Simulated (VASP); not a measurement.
OSZICAR of a VASP run on Al2In6As8 (ordered alloy cell):

File OSZICAR:
```
       N       E                     dE             d eps       ncg     rms          rms(c)
DAV:   1     0.106185916626E+04    0.10619E+04   -0.45320E+04  1184   0.144E+03
DAV:   2     0.969696951754E+02   -0.96489E+03   -0.93883E+03  1192   0.392E+02
DAV:   3    -0.569196913166E+02   -0.15389E+03   -0.14904E+03  1402   0.178E+02
DAV:   4    -0.665559951146E+02   -0.96363E+01   -0.95432E+01  1408   0.443E+01
DAV:   5    -0.669614644717E+02   -0.40547E+00   -0.40481E+00  1640   0.869E+00    0.121E+01
DAV:   6    -0.650336723459E+02    0.19278E+01   -0.40062E+00  1536   0.147E+01    0.652E+00
DAV:   7    -0.648975431789E+02    0.13613E+00   -0.20717E+00  1776   0.488E+00    0.192E+00
DAV:   8    -0.648922758239E+02    0.52674E-02   -0.23331E-01  1582   0.322E+00    0.120E+00
DAV:   9    -0.648978238787E+02   -0.55481E-02   -0.34753E-02  1576   0.159E+00    0.415E-01
DAV:  10    -0.648984991374E+02   -0.67526E-03   -0.12225E-02  1682   0.862E-01    0.148E-01
DAV:  11    -0.648989023783E+02   -0.40324E-03   -0.14561E-03  1360   0.159E-01    0.757E-02
DAV:  12    -0.648989736456E+02   -0.71267E-04   -0.18564E-04  1684   0.452E-02    0.226E-02
DAV:  13    -0.648989754953E+02   -0.18497E-05   -0.29568E-05  1480   0.313E-02    0.157E-02
DAV:  14    -0.648989748757E+02    0.61961E-06   -0.48176E-06  1248   0.102E-02
   1 F= -.64898975E+02 E0= -.64899667E+02  d E =-.648990E+02
```

Problem. Which electronic solver shows in the log?

Solution. It is blocked Davidson (ALGO = Normal, or the opening steps of other solvers). The INCAR had ALGO = Normal.

Problem. Can the final energy be trusted as converged?

Solution. The calculation finished and met its thresholds. It stopped with EDIFF = 1E-6, NELM = 100, NSW = 60 and EDIFFG = -0.02 after 1 ionic step (PBE GGA, plane waves, VASP's PBE PAW potentials (set 64)).
